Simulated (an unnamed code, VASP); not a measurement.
# Cross-check of SnTeS between VASP and the unnamed code

Aim: how closely do two programs agree when they are given the same cell, functional and k mesh? The cell is taken from a series of runs on this material, whose earlier steps may have relaxed, scaled, displaced or heated it; both programs get it as it stands.

Method: plane waves, with VASP 6.6.1 beside it; PBE, in the unnamed code.

### Step 1. Set-up

The cell holds 3 atoms: 1 Sn, 1 S and 1 Te. Cell: a = 3.895 Å, b = 3.895 Å, c = 30.000 Å, α = 90.0°, β = 90.0°, γ = 120.0°. Vacuum lies along c.

As a file:

```cif
data_structure
_symmetry_space_group_name_H-M 'P 1'
_symmetry_Int_Tables_number 1
_cell_length_a 3.8951
_cell_length_b 3.8951
_cell_length_c 30.0000
_cell_angle_alpha 90.000
_cell_angle_beta 90.000
_cell_angle_gamma 120.000
_cell_volume 394.17
loop_
_atom_site_label
_atom_site_type_symbol
_atom_site_fract_x
_atom_site_fract_y
_atom_site_fract_z
_atom_site_occupancy
Sn1 Sn 0.00000 0.00000 0.33748 1
S2 S 0.33333 0.66667 0.38486 1
Te3 Te 0.66667 0.33333 0.27433 1
```

### Step 2. VASP: zone-centre phonons, PBE, pair 1

Second derivatives magnify differences that forces hide, and they need a tight electronic threshold.

Lines of VASP's logs that name or quote its potential files are left out.

INCAR

```
SYSTEM = SnTeS
PREC = Accurate
ENCUT = 500
EDIFF = 1E-08
NELM = 120
ISMEAR = 1
SIGMA = 0.2
LREAL = .FALSE.
ALGO = Normal
GGA = PE
NBANDS = 19
LORBIT = 11
LWAVE = .FALSE.
LCHARG = .FALSE.
ISIF = 2
IBRION = 8
LASPH = .TRUE.
GGA_COMPAT = .FALSE.
NELMDL = -8
KPAR = 2
```

POSCAR

```
SnTeS
1.0
    3.8950912418      0.0000000000      0.0000000000
   -1.9475456209      3.3732479654      0.0000000000
    0.0000000000      0.0000000000     30.0000000000
Sn S Te
1 1 1
Direct
    0.0000000000      0.0000000000      0.3374835648
    0.3333333333      0.6666666667      0.3848550529
    0.6666666667      0.3333333333      0.2743280489
```

KPOINTS

```
Automatic mesh
0
Gamma
12 12 1
0 0 0
```

Potentials, in the order of the species: Sn_d, S and Te (PBE family, release 64).

On the command line:

```bash
> mpirun -np 2 vasp_std
```

Numbers of over 12 decimals in the logs are rounded to 6 here.

What it wrote:

```text
[banner, memory and clock lines left out]
running    2 mpi-ranks, on    1 nodes
 distrk:  each k-point on    1 cores,    2 groups
 distr:  one band on    1 cores,    1 groups

 POSCAR found type information on POSCAR SnS Te
 POSCAR found :  3 types and       3 ions
 LDA part: xc-table for (Slater+PW92), standard interpolation
 POSCAR, INCAR and KPOINTS ok, starting setup
 FFT: planning ... GRIDC
 FFT: planning ... GRID_SOFT
 FFT: planning ... GRID
 WAVECAR not read
 entering main loop
       N       E                     dE             d eps       ncg     rms          rms(c)
DAV:   1     0.168856093446E+03    0.16886E+03   -0.10088E+04   874   0.979E+02
DAV:   2     0.830982670952E+01   -0.16055E+03   -0.15711E+03   950   0.212E+02
DAV:   3    -0.112774391823E+02   -0.19587E+02   -0.19477E+02   938   0.842E+01
DAV:   4    -0.118519935896E+02   -0.57455E+00   -0.57320E+00  1026   0.173E+01
DAV:   5    -0.118673324892E+02   -0.15339E-01   -0.15338E-01  1116   0.268E+00
DAV:   6    -0.118674670725E+02   -0.13458E-03   -0.13458E-03  1051   0.232E-01
DAV:   7    -0.118674740951E+02   -0.70226E-05   -0.70222E-05  1116   0.465E-02
DAV:   8    -0.118674741902E+02   -0.95031E-07   -0.95332E-07  1059   0.563E-03    0.724E+00
DAV:   9    -0.115481738068E+02    0.31930E+00   -0.13474E+00   952   0.810E+00    0.476E+00
DAV:  10    -0.115520663458E+02   -0.38925E-02   -0.63149E-01   816   0.423E+00    0.170E+00
DAV:  11    -0.115356160607E+02    0.16450E-01   -0.19562E-01   854   0.208E+00    0.434E-01
DAV:  12    -0.115341176790E+02    0.14984E-02   -0.10515E-02   899   0.797E-01    0.353E-01
DAV:  13    -0.115340922325E+02    0.25447E-04   -0.35600E-03   919   0.275E-01    0.202E-01
DAV:  14    -0.115340089318E+02    0.83301E-04   -0.20673E-03   939   0.230E-01    0.994E-02
[...]
DAV:  32    -0.115341866070E+02   -0.37828E-06   -0.84863E-09   819   0.505E-04    0.391E-03
DAV:  33    -0.115341868891E+02   -0.28215E-06   -0.18547E-08   768   0.717E-04    0.169E-03
DAV:  34    -0.115341869405E+02   -0.51335E-07   -0.60766E-09   841   0.374E-04    0.660E-04
DAV:  35    -0.115341870285E+02   -0.88037E-07   -0.10759E-09   747   0.193E-04    0.249E-04
DAV:  36    -0.115341870892E+02   -0.60656E-07   -0.20524E-10   785   0.138E-04    0.422E-05
DAV:  37    -0.115341871360E+02   -0.46830E-07    0.12059E-10   699   0.771E-05    0.451E-05
DAV:  38    -0.115341871668E+02   -0.30755E-07    0.21989E-10   736   0.535E-05    0.337E-05
DAV:  39    -0.115341871735E+02   -0.67066E-08    0.36381E-10   668   0.271E-05
   1 F= -.11534187E+02 E0= -.11533935E+02  d E =-.755039E-03
 Linear response reoptimize wavefunctions to high precision
DAV:   1    -0.115341871799E+02   -0.64056E-08    0.37113E-10   705   0.180E-05
DAV:   2    -0.115341871799E+02   -0.36380E-10    0.38003E-10   604   0.820E-06
 Linear response DOF=           6
 Linear response progress:
  Degree of freedom:   1/  6
       N       E                     dE             d eps       ncg     rms          rms(c)
RMM:   1    -0.208886886853E+00   -0.20889E+00    0.67777E-01  3309   0.130E+01
RMM:   2    -0.214404717688E+00   -0.55178E-02   -0.14799E-02  5112   0.916E-01    0.891E-02
RMM:   3    -0.214311158852E+00    0.93559E-04   -0.12677E-03  5617   0.250E-01    0.484E-02
RMM:   4    -0.214057771672E+00    0.25339E-03   -0.14751E-04  5666   0.819E-02    0.207E-02
RMM:   5    -0.213944878849E+00    0.11289E-03   -0.15284E-05  5633   0.334E-02    0.562E-03
RMM:   6    -0.213951121151E+00   -0.62423E-05   -0.47124E-06  6294   0.127E-02    0.255E-03
RMM:   7    -0.213958617472E+00   -0.74963E-05   -0.18840E-07  6223   0.494E-03    0.566E-04
RMM:   8    -0.213960826831E+00   -0.22094E-05    0.24531E-07  6343   0.210E-03    0.138E-04
RMM:   9    -0.213961806002E+00   -0.97917E-06   -0.23813E-07  6391   0.927E-04    0.450E-05
RMM:  10    -0.213961711245E+00    0.94756E-07    0.19502E-08  6395   0.438E-04    0.152E-05
RMM:  11    -0.213961719043E+00   -0.77974E-08    0.23408E-08  6455   0.214E-04    0.128E-05
 first order change of Fermi-energy  -0.26126E-04
 force on displaced ion       1 direction 1 :  -3.353  -0.000   0.000
 Linear response progress:
  Degree of freedom:   2/  6
       N       E                     dE             d eps       ncg     rms          rms(c)
RMM:   1    -0.235452265396E+00   -0.23545E+00    0.67922E-01   860   0.131E+01
RMM:   2    -0.240196801619E+00   -0.47445E-02   -0.16808E-02  1326   0.908E-01    0.141E-01
RMM:   3    -0.239332173445E+00    0.86463E-03   -0.16343E-03  1495   0.269E-01    0.882E-02
RMM:   4    -0.239008518306E+00    0.32366E-03   -0.27630E-04  1418   0.109E-01    0.545E-02
RMM:   5    -0.238589693948E+00    0.41882E-03   -0.76496E-05  1480   0.585E-02    0.171E-02
RMM:   6    -0.238598869374E+00   -0.91754E-05   -0.95847E-06  1608   0.212E-02    0.851E-03
RMM:   7    -0.238655196232E+00   -0.56327E-04   -0.25881E-06  1489   0.963E-03    0.228E-03
RMM:   8    -0.238655384650E+00   -0.18842E-06   -0.49262E-07  1529   0.388E-03    0.124E-03
RMM:   9    -0.238659880946E+00   -0.44963E-05    0.37006E-08  1485   0.173E-03    0.254E-04
RMM:  10    -0.238660331731E+00   -0.45078E-06    0.20231E-08  1624   0.809E-04    0.110E-04
RMM:  11    -0.238661643781E+00   -0.13121E-05   -0.72352E-09  1553   0.444E-04    0.662E-05
RMM:  12    -0.238662180155E+00   -0.53637E-06    0.19196E-09  1488   0.293E-04    0.719E-05
[...]
RMM:  16    -0.238661763839E+00   -0.10843E-06    0.51011E-09  1553   0.404E-05    0.396E-06
RMM:  17    -0.238661759768E+00    0.40714E-08   -0.90345E-09  1529   0.246E-05    0.211E-06
 first order change of Fermi-energy   0.12766E+01
 force on displaced ion       1 direction 3 :  -0.000  -0.000 -10.486
 Linear response progress:
  Degree of freedom:   3/  6
       N       E                     dE             d eps       ncg     rms          rms(c)
RMM:   1    -0.103156372242E+00   -0.10316E+00    0.38001E-02  6571   0.180E+00
RMM:   2    -0.101964910243E+00    0.11915E-02   -0.36816E-03  5162   0.349E-01    0.118E-01
RMM:   3    -0.102267373276E+00   -0.30246E-03   -0.29466E-04  5380   0.104E-01    0.546E-02
RMM:   4    -0.102587665335E+00   -0.32029E-03   -0.82219E-05  5550   0.487E-02    0.131E-02
RMM:   5    -0.102638333815E+00   -0.50668E-04   -0.64411E-06  5804   0.150E-02    0.579E-03
RMM:   6    -0.102625761049E+00    0.12573E-04   -0.52444E-07  5838   0.452E-03    0.258E-03
RMM:   7    -0.102638152282E+00   -0.12391E-04   -0.26753E-07  5548   0.197E-03    0.225E-04
RMM:   8    -0.102637194959E+00    0.95732E-06    0.10045E-07  6261   0.570E-04    0.890E-05
RMM:   9    -0.102636595719E+00    0.59924E-06    0.55613E-07  5956   0.193E-04    0.380E-05
RMM:  10    -0.102636877715E+00   -0.28200E-06   -0.37087E-07  6037   0.824E-05    0.190E-05
RMM:  11    -0.102637082004E+00   -0.20429E-06    0.77997E-08  6092   0.339E-05    0.153E-05
RMM:  12    -0.102637059094E+00    0.22910E-07    0.30924E-07  5917   0.167E-05    0.242E-06
RMM:  13    -0.102637052097E+00    0.69971E-08   -0.40174E-08  6199   0.636E-06    0.824E-07
 first order change of Fermi-energy   0.71020E-04
 force on displaced ion       2 direction 1 :  -2.410  -0.000  -0.000
 Linear response progress:
  Degree of freedom:   4/  6
       N       E                     dE             d eps       ncg     rms          rms(c)
RMM:   1    -0.136909917724E+00   -0.13691E+00    0.34174E-02  1667   0.184E+00
RMM:   2    -0.134817696556E+00    0.20922E-02   -0.34707E-03  1382   0.312E-01    0.130E-01
RMM:   3    -0.134601063391E+00    0.21663E-03   -0.32809E-04  1411   0.108E-01    0.666E-02
RMM:   4    -0.134609498955E+00   -0.84356E-05   -0.12521E-04  1316   0.579E-02    0.436E-02
RMM:   5    -0.134605170480E+00    0.43285E-05   -0.33242E-05  1419   0.330E-02    0.145E-02
RMM:   6    -0.134590118291E+00    0.15052E-04   -0.33769E-06  1481   0.114E-02    0.395E-03
RMM:   7    -0.134584757211E+00    0.53611E-05   -0.62460E-07  1396   0.420E-03    0.130E-03
RMM:   8    -0.134587736088E+00   -0.29789E-05   -0.10636E-07  1414   0.187E-03    0.562E-04
RMM:   9    -0.134588300682E+00   -0.56459E-06    0.24551E-08  1477   0.630E-04    0.183E-04
RMM:  10    -0.134587830808E+00    0.46987E-06    0.88350E-08  1420   0.391E-04    0.857E-05
RMM:  11    -0.134588069229E+00   -0.23842E-06   -0.84324E-08  1499   0.208E-04    0.493E-05
RMM:  12    -0.134588764426E+00   -0.69520E-06   -0.85167E-08  1411   0.264E-04    0.485E-05
RMM:  13    -0.134588893636E+00   -0.12921E-06    0.63653E-08  1489   0.106E-04    0.245E-05
RMM:  14    -0.134589064586E+00   -0.17095E-06   -0.21568E-07  1491   0.128E-04    0.176E-05
RMM:  15    -0.134589209143E+00   -0.14456E-06    0.91965E-10  1526   0.523E-05    0.711E-06
RMM:  16    -0.134589208192E+00    0.95160E-09    0.58626E-08  1535   0.188E-05    0.453E-06
 first order change of Fermi-energy  -0.60953E+00
 force on displaced ion       2 direction 3 :  -0.000  -0.000  -7.752
 Linear response progress:
  Degree of freedom:   5/  6
       N       E                     dE             d eps       ncg     rms          rms(c)
RMM:   1    -0.424744523251E-01   -0.42474E-01    0.24187E-02  6343   0.870E-01
RMM:   2    -0.423005650694E-01    0.17389E-03   -0.17783E-03  4991   0.223E-01    0.570E-02
RMM:   3    -0.424113418735E-01   -0.11078E-03   -0.11908E-04  5556   0.661E-02    0.356E-02
RMM:   4    -0.425388755478E-01   -0.12753E-03   -0.19546E-05  5570   0.291E-02    0.765E-03
RMM:   5    -0.425643445217E-01   -0.25469E-04   -0.12966E-06  6067   0.818E-03    0.261E-03
RMM:   6    -0.425626955331E-01    0.16490E-05   -0.28433E-07  5572   0.312E-03    0.366E-04
RMM:   7    -0.425637293927E-01   -0.10339E-05   -0.17629E-07  5994   0.856E-04    0.222E-04
RMM:   8    -0.425642157970E-01   -0.48640E-06    0.14194E-07  5723   0.313E-04    0.316E-05
RMM:   9    -0.425642352355E-01   -0.19439E-07    0.14133E-07  6364   0.986E-05    0.181E-05
RMM:  10    -0.425642090955E-01    0.26140E-07   -0.39646E-09  5905   0.322E-05    0.668E-06
RMM:  11    -0.425642085400E-01    0.55548E-09   -0.59556E-09  5916   0.147E-05    0.219E-06
 first order change of Fermi-energy  -0.33252E-04
 force on displaced ion       3 direction 1 :  -1.798  -0.000   0.000
 Linear response progress:
  Degree of freedom:   6/  6
       N       E                     dE             d eps       ncg     rms          rms(c)
RMM:   1    -0.772426335878E-01   -0.77243E-01    0.41779E-02  1629   0.101E+00
RMM:   2    -0.767861919669E-01    0.45644E-03   -0.19102E-03  1374   0.218E-01    0.935E-02
RMM:   3    -0.767026059719E-01    0.83586E-04   -0.17351E-04  1348   0.743E-02    0.627E-02
RMM:   4    -0.768197818616E-01   -0.11718E-03   -0.52314E-05  1310   0.388E-02    0.302E-02
RMM:   5    -0.767960452955E-01    0.23737E-04   -0.11316E-05  1412   0.195E-02    0.121E-02
RMM:   6    -0.767941405441E-01    0.19048E-05   -0.11712E-06  1327   0.714E-03    0.755E-03
RMM:   7    -0.767897811266E-01    0.43594E-05   -0.43818E-07  1423   0.414E-03    0.141E-03
RMM:   8    -0.767921282005E-01   -0.23471E-05   -0.25110E-08  1404   0.127E-03    0.551E-04
RMM:   9    -0.767939574884E-01   -0.18293E-05    0.52003E-08  1398   0.671E-04    0.162E-04
RMM:  10    -0.767947186335E-01   -0.76115E-06    0.96185E-08  1480   0.292E-04    0.894E-05
RMM:  11    -0.767953791920E-01   -0.66056E-06   -0.16377E-07  1353   0.336E-04    0.601E-05
RMM:  12    -0.767956347660E-01   -0.25557E-06   -0.28627E-07  1533   0.163E-04    0.306E-05
RMM:  13    -0.767960009639E-01   -0.36620E-06   -0.28679E-07  1428   0.144E-04    0.223E-05
RMM:  14    -0.767960407791E-01   -0.39815E-07   -0.12119E-07  1473   0.491E-05    0.142E-05
RMM:  15    -0.767960952841E-01   -0.54505E-07    0.21297E-08  1445   0.556E-05    0.121E-05
RMM:  16    -0.767960854976E-01    0.97865E-08    0.19302E-08  1474   0.292E-05    0.769E-06
 first order change of Fermi-energy  -0.66864E+00
 force on displaced ion       3 direction 3 :  -0.000   0.000  -4.735
 Linear response finished
```

From OUTCAR (step 2):

```text
ion  position               nearest neighbor table
   1  0.000  0.000  0.337-   2 2.66   2 2.66   2 2.66   3 2.94   3 2.94   3 2.94
   2  0.333  0.667  0.385-   1 2.66   1 2.66   1 2.66
   3  0.667  0.333  0.274-   1 2.94   1 2.94   1 2.94

  LATTYP: Found a hexagonal cell.
 ALAT       =     3.8950912418
 C/A-ratio  =     7.7020018628

 Subroutine GETGRP returns: Found  6 space group operations
 (whereof  6 operations were pure point group operations)

The static configuration has the point symmetry C_3v.

 Found     19 irreducible k-points:

   k-points           NKPTS =     19   k-points in BZ     NKDIM =     19   number of bands    NBANDS=     19

   dimension x,y,z NGX =    28 NGY =   28 NGZ =  224
   dimension x,y,z NGXF=    56 NGYF=   56 NGZF=  448

   ENCUT  =  500.0 eV  36.75 Ry    6.06 a.u.   7.10  7.10 54.70*2*pi/ulx,y,z

   NELECT =      26.0000    total number of electrons

 k-points in reciprocal lattice and weights: Automatic mesh
   0.00000000  0.00000000  0.00000000       0.007
   0.08333333 -0.00000000  0.00000000       0.042
   0.16666667  0.00000000  0.00000000       0.042
   0.25000000  0.00000000  0.00000000       0.042
   0.33333333  0.00000000  0.00000000       0.042
   0.41666667 -0.00000000  0.00000000       0.042
   0.50000000  0.00000000  0.00000000       0.021
   0.08333333  0.08333333  0.00000000       0.042
   0.16666667  0.08333333  0.00000000       0.083
[...]
0.33333333  0.25000000  0.00000000       0.083
   0.33333333  0.33333333  0.00000000       0.014

 average (electrostatic) potential at core
       1-110.3325       2 -94.4886       3 -96.9954

  Total       -0.0264181     -0.0264181      0.0027134      0.0000000     -0.0000000      0.0000000
  in kB       -0.1073805     -0.1073805      0.0110291      0.0000000     -0.0000000      0.0000000
  external PRESSURE =      -0.0679106 kB  Pullay stress =       0.0000000 kB

  energy-cutoff  :      500.00
  volume of cell :      394.17
      direct lattice vectors                 reciprocal lattice vectors
     3.895091242  0.000000000  0.000000000     0.256733395  0.148225095  0.000000000
    -1.947545621  3.373247965  0.000000000     0.000000000  0.296450190  0.000000000
     0.000000000  0.000000000 30.000000000     0.000000000  0.000000000  0.033333333

 POSITION                                       TOTAL-FORCE (eV/Angst)
 -----------------------------------------------------------------------------------
      0.00000      0.00000     10.12451        -0.000000      0.000000     -0.002617
     -0.00000      2.24883     11.54565         0.000000     -0.000000      0.007931
      1.94755      1.12442      8.22984         0.000000      0.000000     -0.005314
 -----------------------------------------------------------------------------------
    total drift:                                0.000000     -0.000000     -0.001758

 Eigenvectors and eigenvalues of the dynamical matrix
 ----------------------------------------------------

   1 f  =    8.543462 THz    53.680155 2PiTHz  284.979216 cm-1    35.332904 meV
             X         Y         Z           dx          dy          dz
      0.000000  0.000000 10.124507     0.000000    0.000000   -0.461444
     -0.000000  2.248832 11.545652     0.000000    0.000000    0.887170
      1.947546  1.124416  8.229841    -0.000000   -0.000000    0.000241

   2 f  =    4.723750 THz    29.680196 2PiTHz  157.567337 cm-1    19.535851 meV
             X         Y         Z           dx          dy          dz
      0.000000  0.000000 10.124507    -0.448506    0.000002   -0.000000
     -0.000000  2.248832 11.545652     0.893604   -0.000004    0.000000
      1.947546  1.124416  8.229841    -0.017730    0.000000   -0.000000

   3 f  =    4.723750 THz    29.680196 2PiTHz  157.567337 cm-1    19.535851 meV
             X         Y         Z           dx          dy          dz
      0.000000  0.000000 10.124507    -0.000002   -0.448506    0.000000
     -0.000000  2.248832 11.545652     0.000004    0.893604   -0.000000
      1.947546  1.124416  8.229841    -0.000000   -0.017730    0.000000

   4 f  =    4.093278 THz    25.718825 2PiTHz  136.537062 cm-1    16.928431 meV
             X         Y         Z           dx          dy          dz
      0.000000  0.000000 10.124507     0.000000   -0.000000    0.600774
     -0.000000  2.248832 11.545652     0.000000   -0.000000    0.312681
      1.947546  1.124416  8.229841    -0.000000    0.000000   -0.735732

   5 f  =    2.530759 THz    15.901231 2PiTHz   84.417050 cm-1    10.466376 meV
             X         Y         Z           dx          dy          dz
      0.000000  0.000000 10.124507    -0.614127   -0.000006   -0.000000
     -0.000000  2.248832 11.545652    -0.293701   -0.000003    0.000000
      1.947546  1.124416  8.229841     0.732522    0.000008   -0.000000

   6 f  =    2.530759 THz    15.901231 2PiTHz   84.417050 cm-1    10.466376 meV
             X         Y         Z           dx          dy          dz
      0.000000  0.000000 10.124507     0.000006   -0.614127   -0.000000
     -0.000000  2.248832 11.545652     0.000003   -0.293701    0.000000
      1.947546  1.124416  8.229841    -0.000008    0.732522    0.000000

   7 f/i=    0.001458 THz     0.009162 2PiTHz    0.048637 cm-1     0.006030 meV
             X         Y         Z           dx          dy          dz
      0.000000  0.000000 10.124507     0.000000   -0.000000   -0.652794
     -0.000000  2.248832 11.545652     0.000000   -0.000000   -0.339354
      1.947546  1.124416  8.229841     0.000000   -0.000000   -0.677273

   8 f/i=    0.014268 THz     0.089650 2PiTHz    0.475938 cm-1     0.059009 meV
             X         Y         Z           dx          dy          dz
      0.000000  0.000000 10.124507     0.046173    0.647733   -0.000000
     -0.000000  2.248832 11.545652     0.024135    0.338570   -0.000000
      1.947546  1.124416  8.229841     0.048387    0.678790   -0.000000

   9 f/i=    0.014268 THz     0.089650 2PiTHz    0.475938 cm-1     0.059009 meV
             X         Y         Z           dx          dy          dz
      0.000000  0.000000 10.124507    -0.647733    0.046173   -0.000000
     -0.000000  2.248832 11.545652    -0.338570    0.024135   -0.000000
      1.947546  1.124416  8.229841    -0.678790    0.048387   -0.000000

 ELASTIC MODULI CONTR FROM IONIC RELAXATION (kBar)
 Direction    XX          YY          ZZ          XY          YZ          ZX
 --------------------------------------------------------------------------------
 XX         -53.4350    -33.1286    -77.8078     -0.0000     10.4122      0.0000
 YY         -33.1286    -53.4350    -77.8078     -0.0000    -10.4122      0.0000
 ZZ         -77.8078    -77.8078   -151.9690     -0.0000      0.0000      0.0000
 XY          -0.0000     -0.0000     -0.0000    -10.1532     -0.0000     20.0557
 YZ          10.4122    -10.4122      0.0000     -0.0000    -27.4526      0.0000
 ZX           0.0000      0.0000      0.0000     20.0557      0.0000    -78.6073
 --------------------------------------------------------------------------------
```

(Part 1 of 2 ends here.)

[Lines on the potential files, build, host, timing and source positions are cut from VASP's logs without a mark.]

[Logs are printed without paths, hosts, clocks, repeated set-up lines and the standing remarks that a program may print on its own settings, such as how far it seeks lower states.]

[Hosts, paths, dates, database ids (printed as entryN), source tags and the programs' standing remarks are cut or masked in the printed files.]

[VASP runs that did not converge can be left out without a line of their own.]
